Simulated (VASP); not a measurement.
Data:

```xyz
4
Lattice="4.2215 0.0000 0.0000 -2.1107 3.6559 0.0000 0.0000 0.0000 6.8167" Properties=species:S:1:pos:R:3 pbc="T T T"
Mg     2.1107     1.2186     3.3968
Mg     0.0000     2.4373     6.8052
Se     2.1107     1.2186     5.9762
Se     0.0000     2.4373     2.5678
```

Level of theory: PBE GGA, VASP's PBE PAW potentials (set 64) (plane waves; VASP). Settings: 400 eV cut-off, 6×6×3 Γ-centred mesh, Gaussian smearing of 0.050 eV, potentials Mg Se.

### Question
Predict the energy per atom (σ→0), pressure.

### Answer

energy per atom (σ→0): -3.763 eV/atom
pressure: 1.07 GPa

Only differences to runs with the same potentials and settings are physical.

The structure comes from a computed database's MgSe entry (P6_3mc); how it stands against other phases isn't given here. The cell was not relaxed at this level.
